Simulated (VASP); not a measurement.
# Ag in VASP: electric field gradients with PBE

Aim: the electric field gradients of Ag with PBE.

Everything below comes from runs of VASP 6.6.1. Logs are shortened: lines on timing, memory, paths and dates and some standing lists are left out, and cuts for length are marked.

## (1) The cell of the first run

The cell holds a slab with vacuum, 7 atoms: a = 2.889 Å, b = 2.889 Å, c = 28.153 Å, α = 90.00°, β = 90.00°, γ = 60.00°.

## (2) Electric field gradients, PBE

INCAR

```
  PREC = Accurate
  ENCUT = 520
  EDIFF = 1E-8
  ISMEAR = -1
  SIGMA = 0.05
  LREAL = F
  LASPH = T
  NELM = 60
  ALGO = Normal
  ISIF = 2
  LWAVE = F
  LCHARG = F
  GGA = PE
  LEFG = T
  NBANDS = 48
```

KPOINTS

```
regular mesh
0
Gamma
  18 18 1
```

POSCAR

```
Ag
1.0
    2.8888847545      0.0000000000      0.0000000000
    1.4444423773      2.5018475860      0.0000000000
    0.0000000000      0.0000000000     28.1525871486
Ag
7
Direct
    0.0000000000      0.0000000000      0.7550094882
    0.6666666667      0.6666666667      0.6692310437
    0.3333333333      0.3333333333      0.5837850000
    0.0000000000      0.0000000000      0.5000000000
    0.6666666667      0.6666666667      0.4162150000
    0.3333333333      0.3333333333      0.3307689563
    0.0000000000      0.0000000000      0.2449905118
```

Potentials or basis: VASP PAW PBE potentials, release 64 (Ag).

Launch:

```console
$ cat potpaw_PBE.64/Ag/POTCAR > POTCAR
$ mpirun -np 1 vasp_std > vasp.out
```

OUTCAR:

```text
PREC = Accurate
   ENCUT = 520
   EDIFF = 1E-8
   ISMEAR = -1
   LREAL = F
   LASPH = T
   NELM = 60
   ISIF = 2
   GGA = PE

 ion  position               nearest neighbor table
   1  0.000  0.000  0.755-   2 2.93   2 2.93   2 2.93
   2  0.667  0.667  0.669-   3 2.93   3 2.93   3 2.93   1 2.93   1 2.93   1 2.93
   3  0.333  0.333  0.584-   4 2.89   4 2.89   4 2.89   2 2.93   2 2.93   2 2.93
   4  0.000  0.000  0.500-   3 2.89   5 2.89   5 2.89   3 2.89   3 2.89   5 2.89
   5  0.667  0.667  0.416-   4 2.89   4 2.89   4 2.89   6 2.93   6 2.93   6 2.93
   6  0.333  0.333  0.331-   5 2.93   5 2.93   5 2.93   7 2.93   7 2.93   7 2.93
   7  0.000  0.000  0.245-   6 2.93   6 2.93   6 2.93

  LATTYP: Found a hexagonal cell.
 ALAT       =     2.8888847545
 C/A-ratio  =     9.7451402672

  Lattice vectors:

 A1 = (  -1.4444423773,  -2.5018475860,   0.0000000000)
 A2 = (   2.8888847545,   0.0000000000,   0.0000000000)
 A3 = (   0.0000000000,   0.0000000000,  28.1525871486)

Analysis of symmetry for initial positions (statically):
=====================================================================
 Subroutine PRICEL returns:
 Original cell was already a primitive cell.

 Routine SETGRP: Setting up the symmetry group for a
 hexagonal supercell.

 Subroutine GETGRP returns: Found 12 space group operations
 (whereof 12 operations were pure point group operations)
 out of a pool of 24 trial point group operations.

The static configuration has the point symmetry D_3d.

Analysis of symmetry for dynamics (positions and initial velocities):
=====================================================================
 Subroutine PRICEL returns:
 Original cell was already a primitive cell.

 Routine SETGRP: Setting up the symmetry group for a
 hexagonal supercell.

 Subroutine GETGRP returns: Found 12 space group operations
 (whereof 12 operations were pure point group operations)
 out of a pool of 24 trial point group operations.

The dynamic configuration has the point symmetry D_3d.

 Subroutine INISYM returns: Found 12 space group operations
 (whereof 12 operations are pure point group operations),
 and found     1 'primitive' translations

----------------------------------------------------------------------------------------

                                     Primitive cell

  volume of cell :     203.4742

  direct lattice vectors                    reciprocal lattice vectors
     2.888884754  0.000000000  0.000000000     0.346154342 -0.199852302  0.000000000
     1.444442377  2.501847586  0.000000000     0.000000000  0.399704605  0.000000000
     0.000000000  0.000000000 28.152587149     0.000000000  0.000000000  0.035520714

  length of vectors
     2.888884754  2.888884755 28.152587149     0.399704605  0.399704605  0.035520714

  position of ions in fractional coordinates (direct lattice)
     0.000000000  0.000000000  0.755009488
     0.666666667  0.666666667  0.669231044
     0.333333333  0.333333333  0.583785000
     0.000000000  0.000000000  0.500000000
     0.666666667  0.666666667  0.416215000
     0.333333333  0.333333333  0.330768956
     0.000000000  0.000000000  0.244990512

  ion indices of the primitive-cell ions
   primitive index   ion index
                 1           1
                 2           2
                 3           3
                 4           4
                 5           5
                 6           6
                 7           7

----------------------------------------------------------------------------------------

 KPOINTS: regular mesh

Automatic generation of k-mesh.
 Grid dimensions read from file:
 generate k-points for:   18   18    1

 Generating k-lattice:

  Cartesian coordinates                     Fractional coordinates (reciprocal lattice)
[... 59 lines left out ...]
   NELM   =     60;   NELMIN=  2; NELMDL= -5     # of ELM steps
   EDIFF  = 0.1E-07   stopping-criterion for ELM
   LREAL  =      F    real-space projection
   EDIFFG = 0.1E-06   stopping-criterion for IOM
   NSW    =      0    number of steps for IOM
   IBRION =     -1    ionic relax: 0-MD 1-quasi-New 2-CG
   NFREE  =      0    steps in history (QN), initial steepest desc. (CG)
   ISIF   =      2    stress and relaxation
   ISYM   =      2    0-nonsym 1-usesym 2-fastsym
   POTIM  = 0.5000    time-step for ionic-motion
   TEBEG  =    0.0;   TEEND  =   0.0 temperature during run
   PSTRESS=    0.0 pullay stress
   NELECT =      77.0000    total number of electrons
   NUPDOWN=      -1.0000    fix difference up-down
   EMIN   =  10.00;   EMAX   =-10.00  energy-range for DOS
   EFERMI =   0.00;   METHOD = LEGACY
   ISMEAR =    -1;   SIGMA  =   0.05  broadening in eV -4-tet -1-fermi 0-gaus
   EFERMI_NEDOS =   21; number of points for ismear=-14 and -15
   IALGO  =     38    algorithm
   IMIX   =      4    mixing-type and parameters
     AMIX     =   0.40;   BMIX     =  1.00
     AMIX_MAG =   1.60;   BMIX_MAG =  1.00
  volume/ion in A,a.u.               =      29.07       196.16
  Fermi-wavevector in a.u.,A,eV,Ry     =   1.184137  2.237694 19.077823  1.402180
  Thomas-Fermi vector in A             =   2.320357
   LORBIT       =      0    0 simple, 1 ext, 2 COOP (PROOUT), +10 PAW based schemes
   GGA     = PE    functional components
   LHFCALC =     F    Hartree Fock is set to
   AEXX    =    0.0000 exact exchange contribution
   IVDW    =     0    specifies the selected vdW correction
   LEPSILON=     F    determine dielectric tensor
   LRPA    =     F    only Hartree local field effects (RPA)
 non-spin polarized calculation
  energy-cutoff  :      520.00
  volume of cell :      203.47
 maximum number of plane-waves:      5589
 NGX is ok and might be reduce to    24
   NGX = 11   NGY = 11   NGZ =105

 number of electron      76.9999986 magnetization

 Free energy of the ion-electron system (eV)
  ---------------------------------------------------
  ext. energy  EPLUGINS =         0.00000000
  ---------------------------------------------------
  free energy    TOTEN  =       -18.32505294 eV

  energy without entropy =      -18.30522678  energy(sigma->0) =      -18.31513986

 E-fermi :   3.1487     XC(G=0):  -7.7993

 val. band max:        3.1376068469   @ k =   0.4444   0.1111   0.0000
 cond. band min:       3.1625208762   @ k =   0.2778   0.1111   0.0000
 fundamental gap:      0.0249140293
 Fermi energy:         3.1486846620

 k-point     1 :       0.0000    0.0000    0.0000
  band No.  band energies     occupation
      1      -4.4479      2.00000
      2      -4.0102      2.00000
      3      -3.5162      2.00000
      4      -3.2140      2.00000
      5      -3.1604      2.00000
      6      -2.9637      2.00000
[... 1213 lines left out ...]
     47       9.4248      0.00000
     48      10.4267      0.00000

 [... further k-points ...]

------------------------ aborting loop because EDIFF is reached ----------------------------------------

  FORCE on cell =-STRESS in cart. coord.  units (eV):
  Direction    XX          YY          ZZ          XY          YZ          ZX
  --------------------------------------------------------------------------------------
  -------------------------------------------------------------------------------------
  Total        1.7871525      1.7871525      0.7062769      0.0000000      0.0000000      0.0000000
  in kB       14.0722265     14.0722265      5.5612987      0.0000000      0.0000000      0.0000000
  external PRESSURE =      11.2352506 kB  Pullay stress =       0.0000000 kB

 VOLUME and BASIS-vectors are now :
 -----------------------------------------------------------------------------
  energy-cutoff  :      520.00
  volume of cell :      203.47
      direct lattice vectors                 reciprocal lattice vectors
     2.888884754  0.000000000  0.000000000     0.346154342 -0.199852302  0.000000000
     1.444442377  2.501847586  0.000000000     0.000000000  0.399704605  0.000000000
     0.000000000  0.000000000 28.152587149     0.000000000  0.000000000  0.035520714

 POSITION                                       TOTAL-FORCE (eV/Angst)
 -----------------------------------------------------------------------------------
      0.00000      0.00000     21.25547        -0.000000      0.000000     -0.005970
      2.88888      1.66790     18.84059         0.000000      0.000000      0.006422
      1.44444      0.83395     16.43506        -0.000000     -0.000000      0.166960
      0.00000      0.00000     14.07629        -0.000000     -0.000000     -0.000000
      2.88888      1.66790     11.71753        -0.000000      0.000000     -0.166960
      1.44444      0.83395      9.31200        -0.000000     -0.000000     -0.006422
      0.00000      0.00000      6.89712         0.000000     -0.000000      0.005970
 -----------------------------------------------------------------------------------
    total drift:                                0.000000     -0.000000      0.000000

  FREE ENERGIE OF THE ION-ELECTRON SYSTEM (eV)
  ---------------------------------------------------
  free  energy   TOTEN  =       -18.3250529372 eV

  energy  without entropy=      -18.3052267789  energy(sigma->0) =      -18.31513986

 Electric field gradients (V/A^2)
---------------------------------------------------------------------
 ion       V_xx      V_yy      V_zz      V_xy      V_xz      V_yz
---------------------------------------------------------------------
   1     -25.994   -25.995    51.989     0.000    -0.000    -0.000
   2      -7.033    -7.034    14.067     0.000    -0.000    -0.000
   3      -5.903    -5.904    11.807     0.000     0.000     0.000
   4      -0.526    -0.526     1.052     0.000     0.000     0.000
   5      -5.903    -5.904    11.807     0.000     0.000     0.000
   6      -7.033    -7.034    14.067     0.000    -0.000    -0.000
   7     -25.994   -25.995    51.989     0.000    -0.000    -0.000
---------------------------------------------------------------------

 Electric field gradients after diagonalization (V/A^2)
 (convention: |V_zz| > |V_xx| > |V_yy|)
----------------------------------------------------------------------
 ion       V_xx      V_yy      V_zz     asymmetry (V_yy - V_xx)/ V_zz
----------------------------------------------------------------------
   1     -25.995   -25.994    51.989       0.000
   2      -7.034    -7.033    14.067       0.000
   3      -5.904    -5.903    11.807       0.000
   4      -0.526    -0.525     1.052       0.001
   5      -5.904    -5.903    11.807       0.000
   6      -7.034    -7.033    14.067       0.000
   7     -25.995   -25.994    51.989       0.000
----------------------------------------------------------------------

           NMR quadrupolar parameters

 Cq : quadrupolar parameter    Cq=e*Q*V_zz/h
 eta: asymmetry parameters     (V_yy - V_xx)/ V_zz
 Q  : nuclear electric quadrupole moment in mb (millibarn)
----------------------------------------------------------------------
 ion       Cq(MHz)       eta       Q (mb)
----------------------------------------------------------------------
   1       0.126       0.000       1.000
   2       0.034       0.000       1.000
   3       0.029       0.000       1.000
   4       0.003       0.001       1.000
   5       0.029       0.000       1.000
   6       0.034       0.000       1.000
   7       0.126       0.000       1.000
----------------------------------------------------------------------
```

It took 4.3 min on 1 thread of Intel Xeon 6975P-C (Granite Rapids), shared host; peak memory 0.48 GiB.

Results:

```
Free energy                             : -18.3251 eV
Largest force                           : 0.167 eV/Å
Band gap on the k mesh                  : zero (an odd number of electrons rules out a gap without spin polarisation)
Largest electric field gradient by atom : Ag +52.0, +14.1, +11.8, +1.1 (each value once) V/Å²
```

Forces in eV/Å, atoms in the order of the input:
```
Ag   0.000  0.000 -0.006
Ag   0.000  0.000  0.006
Ag   0.000  0.000  0.167
Ag   0.000  0.000  0.000
Ag   0.000  0.000 -0.167
Ag   0.000  0.000 -0.006
Ag   0.000  0.000  0.006
```

Electric field gradients, principal values (V/Å²):
```tsv
atom	least	middle	greatest (by size)
1 Ag	-25.994	-25.995	51.989
2 Ag	-7.033	-7.034	14.067
3 Ag	-5.903	-5.904	11.807
4 Ag	-0.525	-0.526	1.052
5 Ag	-5.903	-5.904	11.807
6 Ag	-7.033	-7.034	14.067
7 Ag	-25.994	-25.995	51.989
```

Caveat: there is no dipole correction, which matters where the two faces differ; without QUAD_EFG the Cq values of the log hold for a quadrupole moment of 1 mb, not for the nuclei.

The gap in the log of VASP goes by the Fermi energy; the results here count the filled bands.